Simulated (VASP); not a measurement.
```
Ba
1.0
   -2.38786     2.38786     2.38786
    2.38786    -2.38786     2.38786
    2.38786     2.38786    -2.38786
Ba
1
Direct
  0.00000   0.00000   0.00000
```

Level of theory: LDA (Ceperley-Alder, Perdew-Zunger), VASP's LDA PAW potentials (set 64) (plane waves; VASP 6.6.1). Settings: 520 eV cut-off, 12×12×12 Γ-centred mesh, tetrahedra with Blöchl corrections, potentials Ba_sv.

Unless said otherwise, spin-orbit coupling is left out, though it shifts the bands of the heavy elements here.

Tabulate the total density of states (states/eV per cell) against energy (eV; zero at the valence-band maximum or, without a gap, the Fermi level).

(E (eV), DOS (states/eV)): (-9.91, 0.00); (-9.70, 0.00); (-9.49, 0.00); (-9.28, 0.00); (-8.96, 0.00); (-8.74, 0.00); (-8.53, 0.00); (-8.32, 0.00); (-8.11, 0.00); (-7.89, 0.00); (-7.68, 0.00); (-7.47, 0.00); (-7.15, 0.00); (-6.94, 0.00); (-6.73, 0.00); (-6.51, 0.00); (-6.30, 0.00); (-6.09, 0.00); (-5.88, 0.00); (-5.56, 0.00); (-5.35, 0.00); (-5.13, 0.00); (-4.92, 0.00); (-4.71, 0.00); (-4.50, 0.00); (-4.28, 0.00); (-3.97, 0.00); (-3.75, 0.00); (-3.54, 0.00); (-3.33, 0.00); (-3.12, 0.00); (-2.90, 0.00); (-2.69, 0.02); (-2.48, 0.08); (-2.16, 0.15); (-1.95, 0.20); (-1.74, 0.25); (-1.52, 0.31); (-1.31, 0.40); (-1.10, 0.58); (-0.89, 1.25); (-0.57, 1.52); (-0.36, 1.93); (-0.14, 1.69); (0.07, 1.01); (0.28, 0.68); (0.49, 0.94); (0.71, 3.57); (1.02, 2.70); (1.24, 3.57); (1.45, 1.92); (1.66, 1.32); (1.87, 0.52); (2.09, 0.38); (2.30, 0.62); (2.51, 1.18); (2.83, 1.42); (3.04, 1.64); (3.25, 1.79); (3.47, 1.70)
Within 2 eV below the Fermi level the largest weight inside VASP's projection spheres is Ba d, then Ba s.

The compound is Ba in the bcc structure. It was relaxed first, which changed the volume by -14 %.
